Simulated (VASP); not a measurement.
Method: PBE GGA, VASP's PBE PAW potentials (set 64) (plane waves; VASP).

The input files of a VASP run:

### POSCAR
```
Cu
1.814350
  0.0000000000   1.0000002178   1.0000002178
  1.0000002178   0.0000000000   1.0000002178
  1.0000002178   1.0000002178   0.0000000000
Cu
1
Direct
  0.0000000000   0.0000000000   0.0000000000
```

KPOINTS:
```
k-points along high-symmetry lines
15
Line-mode
Reciprocal
  0.000000   0.000000   0.000000 ! GAMMA
  0.500000   0.000000   0.500000 ! X

  0.500000   0.000000   0.500000 ! X
  0.625000   0.250000   0.625000 ! U

  0.375000   0.375000   0.750000 ! K
  0.000000   0.000000   0.000000 ! GAMMA

  0.000000   0.000000   0.000000 ! GAMMA
  0.500000   0.500000   0.500000 ! L

  0.500000   0.500000   0.500000 ! L
  0.500000   0.250000   0.750000 ! W

  0.500000   0.250000   0.750000 ! W
  0.500000   0.000000   0.500000 ! X
```

INCAR:
```
# general
SYSTEM  = Cu
PREC    = Accurate
ENCUT   = 400
LREAL   = F
LASPH   = T
ICHARG  = 11

# electronic loop
EDIFF   = 1E-7
NELM    = 100
ALGO    = Normal
LMAXMIX = 4

# smearing
ISMEAR  = 0
SIGMA   = 0.05

# functional
GGA     = PE

# output
LWAVE   = F
LCHARG  = F
LORBIT  = 11
```

POTCAR, in this order: Cu (PBE.64 set). Program: vasp_std. Read from the step before: CHGCAR.

Output of the run:

OSZICAR:
```
       N       E                     dE             d eps       ncg     rms          rms(c)
DAV:   1     0.322187626967E+02    0.32219E+02   -0.48919E+03  1676   0.174E+03
DAV:   2    -0.386877863448E+01   -0.36088E+02   -0.33913E+02  1632   0.183E+02
DAV:   3    -0.422124626524E+01   -0.35247E+00   -0.35218E+00  2037   0.252E+01
DAV:   4    -0.422349944494E+01   -0.22532E-02   -0.22531E-02  1996   0.178E+00
DAV:   5    -0.422352332258E+01   -0.23878E-04   -0.23877E-04  2006   0.146E-01
DAV:   6    -0.422352382299E+01   -0.50041E-06   -0.50026E-06  2088   0.202E-02
DAV:   7    -0.422352383335E+01   -0.10366E-07   -0.99513E-08  1850   0.229E-03
   1 F= -.42235238E+01 E0= -.42234594E+01  d E =-.128810E-03
```

OUTCAR:
```
 val. band max:        8.4328437245   @ k =   0.5000   0.4107   0.5893

 cond. band min:       8.5586377095   @ k =   0.4643   0.0000   0.4643



 k-point     1 :       0.0000    0.0000    0.0000
  band No.  band energies     occupation
      1      -1.8214      2.00000
      2       4.4532      2.00000
      3       4.4532      2.00000
      4       4.4532      2.00000
      5       5.2607      2.00000
      6       5.2607      2.00000
      7      29.9502      0.00000
      8      32.5022      0.00000
      9      32.5023      0.00000

 k-point     2 :       0.0357    0.0000    0.0357
  band No.  band energies     occupation
      1      -1.7599      2.00000
      2       4.4359      2.00000
      3       4.4685      2.00000
      4       4.4685      2.00000
      5       5.2451      2.00000
      6       5.2681      2.00000
      7      29.7237      0.00000
      8      31.7995      0.00000
      9      31.8085      0.00000

 k-point     3 :       0.0714    0.0000    0.0714
  band No.  band energies     occupation
      1      -1.5760      2.00000
      2       4.3824      2.00000
      3       4.5111      2.00000
      4       4.5111      2.00000
      5       5.1970      2.00000
      6       5.2875      2.00000
      7      29.1823      0.00000
      8      30.5400      0.00000
      9      30.5472      0.00000

 k-point     4 :       0.1071    0.0000    0.1071
  band No.  band energies     occupation
      1      -1.2730      2.00000
      2       4.2969      2.00000
      3       4.5821      2.00000
      4       4.5821      2.00000
      5       5.1219      2.00000
      6       5.3190      2.00000
      7      28.5317      0.00000
      8      29.2132      0.00000
      9      29.2132      0.00000

 k-point     5 :       0.1429    0.0000    0.1429
  band No.  band energies     occupation
      1      -0.8565      2.00000
      2       4.1838      2.00000
      3       4.6794      2.00000
      4       4.6794      2.00000
...
```

The density is held fixed in this step, so its total energy and stress have no physical meaning. Copper is a metal: the "val. band max" and "cond. band min" are only the highest filled and lowest empty levels at the k-points of the path, and the space between them is no band gap. The filling also rests on these k-points alone, so the Fermi level should be taken from a run on a uniform mesh.

The compound is Cu in the fcc structure. It was relaxed first.
